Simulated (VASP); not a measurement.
These are PBEsol GGA, VASP's PBE PAW potentials (set 64) (plane waves; VASP 6.6.1) values and carry that method's errors.

A VASP calculation is set up with these files.

File POSCAR:
```
AgO
5.6539590
  0.4181003081  -0.4205120695   0.0000000000
  0.4181003081   0.4205120695   0.0000000000
  0.0000000000   0.0000000000   1.0000000000
Ag O
2 2
direct
  0.5000000000   0.0000000000   0.5000000000
  0.0000000000   0.5000000000   0.0000000000
  0.0000000000   0.0000000000   0.2500000000
  0.0000000000   0.0000000000   0.7500000000
```

**INCAR**
```
# general
SYSTEM  = AgO
PREC    = Accurate
ENCUT   = 400
LREAL   = F   # projection in real space or not
LASPH   = T   # aspherical one-centre terms

# electronic loop
EDIFF   = 1E-6   # SCF stop (eV)
NELM    = 100
ALGO    = Normal   # blocked Davidson
LMAXMIX = 4

# smearing
ISMEAR  = -1   # Fermi-Dirac
SIGMA   = 0.1   # width (eV)

# functional
GGA     = PS   # PBEsol

# ions
ISIF    = 2   # forces and stress, cell fixed

# output
LWAVE   = F
LCHARG  = F
```

**KPOINTS**
```
Automatic mesh
0
Gamma
9 9 6
0 0 0
```

POTCAR, in this order: Ag O (PBE.64 set). Program: vasp_std.

The resulting files:

File OSZICAR:
```
       N       E                     dE             d eps       ncg     rms          rms(c)
DAV:   1     0.197203498358E+03    0.19720E+03   -0.15744E+04  4200   0.127E+03
DAV:   2    -0.942668531444E+01   -0.20663E+03   -0.19705E+03  4760   0.309E+02
DAV:   3    -0.211297966953E+02   -0.11703E+02   -0.11546E+02  4693   0.783E+01
DAV:   4    -0.212359270501E+02   -0.10613E+00   -0.10603E+00  4613   0.803E+00
DAV:   5    -0.212370084572E+02   -0.10814E-02   -0.10813E-02  4760   0.769E-01    0.166E+01
DAV:   6    -0.182194379444E+02    0.30176E+01   -0.22516E+01  5239   0.521E+01    0.136E+01
DAV:   7    -0.173930817619E+02    0.82636E+00   -0.32828E+00  4751   0.223E+01    0.689E+00
DAV:   8    -0.174141529693E+02   -0.21071E-01   -0.12285E+00  4435   0.813E+00    0.197E+00
DAV:   9    -0.173728603556E+02    0.41293E-01   -0.56626E-02  4843   0.252E+00    0.841E-01
DAV:  10    -0.173647041283E+02    0.81562E-02   -0.52580E-02  4565   0.166E+00    0.163E-01
DAV:  11    -0.173647005917E+02    0.35365E-05   -0.82993E-04  4393   0.266E-01    0.974E-02
DAV:  12    -0.173647129441E+02   -0.12352E-04   -0.48781E-04  4645   0.197E-01    0.438E-02
DAV:  13    -0.173646985063E+02    0.14438E-04   -0.55281E-05  4651   0.980E-02    0.103E-02
DAV:  14    -0.173646976177E+02    0.88857E-06   -0.49395E-06  4825   0.164E-02
   1 F= -.17364698E+02 E0= -.17331017E+02  d E =-.673612E-01
```

File OUTCAR:
```
------------------------ aborting loop because EDIFF is reached ----------------------------------------
  FORCE on cell =-STRESS in cart. coord.  units (eV):
  Direction    XX          YY          ZZ          XY          YZ          ZX
  --------------------------------------------------------------------------------------
  Total       -5.2254825     -5.2691506     -6.2798042      0.0000000      0.0000000      0.0000000
  in kB     -131.7316309   -132.8324806   -158.3105195      0.0000000      0.0000000      0.0000000
  external PRESSURE =    -140.9582103 kB  Pullay stress =       0.0000000 kB
  volume of cell :       63.55
      direct lattice vectors                 reciprocal lattice vectors
     2.363922000 -2.377558000  0.000000000     0.211512901 -0.210299812  0.000000000
     2.363922000  2.377558000  0.000000000     0.211512901  0.210299812  0.000000000
     0.000000000  0.000000000  5.653959000     0.000000000  0.000000000  0.176867218
 POSITION                                       TOTAL-FORCE (eV/Angst)
 -----------------------------------------------------------------------------------
      1.18196     -1.18878      2.82698         0.000000     -0.000000      0.000000
      1.18196      1.18878      0.00000        -0.000000      0.000000      0.000000
      0.00000      0.00000      1.41349        -0.000000      0.000000     -0.000000
      0.00000      0.00000      4.24047        -0.000000      0.000000      0.000000
 -----------------------------------------------------------------------------------
    total drift:                                0.000000     -0.000000     -0.000000
  FREE ENERGIE OF THE ION-ELECTRON SYSTEM (eV)
  ---------------------------------------------------
  free  energy   TOTEN  =       -17.3646976177 eV

  energy  without entropy=      -17.2973363952  energy(sigma->0) =      -17.33101701
```
(Selected blocks of OUTCAR.)

At this cut-off the stress carries a Pulay error, which pulls relaxed volumes low.

The structure comes from a computed database's AgO entry (Cccm); how it stands against other phases isn't given here. The cell was not relaxed at this level: the large negative pressure means that it is stretched and would shrink. The run is not spin-polarised, so a magnetic state, which formally d9 Ag(II) could have, was not tried.
